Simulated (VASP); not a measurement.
An input for the unnamed code (written as the equivalent of a VASP run, and not itself run):

Unnamed-code input:
```yaml
crystal:
  lattice:
    - [4.0191895, 2.0054433, 2.0890034]
    - [2.0054433, 4.0191895, 2.0890034]
    - [2.0054433, 2.0054433, 4.1866557]
  atoms:
    - { symbol: Ni, position: [0.0000000, 0.0000000, 0.0000000], spin: 1.4 }
    - { symbol: Ni, position: [0.5000000, 0.5000000, 0.5000000], spin: -1.4 }
    - { symbol: O, position: [0.2500000, 0.2500000, 0.2500000] }
    - { symbol: O, position: [0.7500000, 0.7500000, 0.7500000] }
kpoints:
  mp_grid: { grid: [8, 8, 8] }
hamiltonian:
  xc: pbe
  pseudopotentials: { kind: paw }
magnetization: { spin_polarized: true }
scf:
  occupations: { method: gaussian, width: 0.05 }
  max_iter: 100
relax:
  max_steps: 30
  f_tol: 0.01
output: { forces: true, stress: true, eigenvalues: true }
```

### Question
Translate this input to VASP (INCAR, KPOINTS, POSCAR, choice of POTCAR).

### Answer
This is not unique; one that fits is 
**POSCAR**
```
NiO
1
    4.0191894631     2.0054432677     2.0890034039
    2.0054432677     4.0191894631     2.0890034039
    2.0054432677     2.0054432677     4.1866556908
Ni O
2 2
Direct
  0.0000000000   0.0000000000   0.0000000000
  0.5000000000   0.5000000000   0.5000000000
  0.2500000000   0.2500000000   0.2500000000
  0.7500000000   0.7500000000   0.7500000000
```

**KPOINTS**
```
Automatic mesh
0
Gamma
 8 8 8
0 0 0
```

INCAR:
```
# general
SYSTEM =NiO
PREC   =Accurate
ENCUT  =600
LREAL  =.FALSE.
LASPH  =.TRUE.

# electronic loop
EDIFF  =1E-7
NELM   =100
ALGO   =Normal
LMAXMIX=4

# smearing
ISMEAR =0
SIGMA  =0.05

# functional
GGA    =PE

# spin
ISPIN  =2
MAGMOM =1.4 -1.4 0.0 0.0

# ions
IBRION =2
NSW    =30
ISIF   =2
EDIFFG =-0.01

# output
LWAVE  =.FALSE.
LCHARG =.FALSE.
LORBIT =10
```

POTCAR, in this order: Ni O (PBE.64 set). Program: vasp_std.

Limits of the translation: each code has its own PAW files, so the cut-off isn't converted (ENCUT is set for VASP's; basis.ecutwfc is left out, and the unnamed code then takes the one that its files recommend); the unnamed code stops its SCF on the density residual and VASP on the energy change (EDIFF).

The compound is NiO in the rock salt, AFM-II order structure. This cell was strained or had an atom moved on purpose.
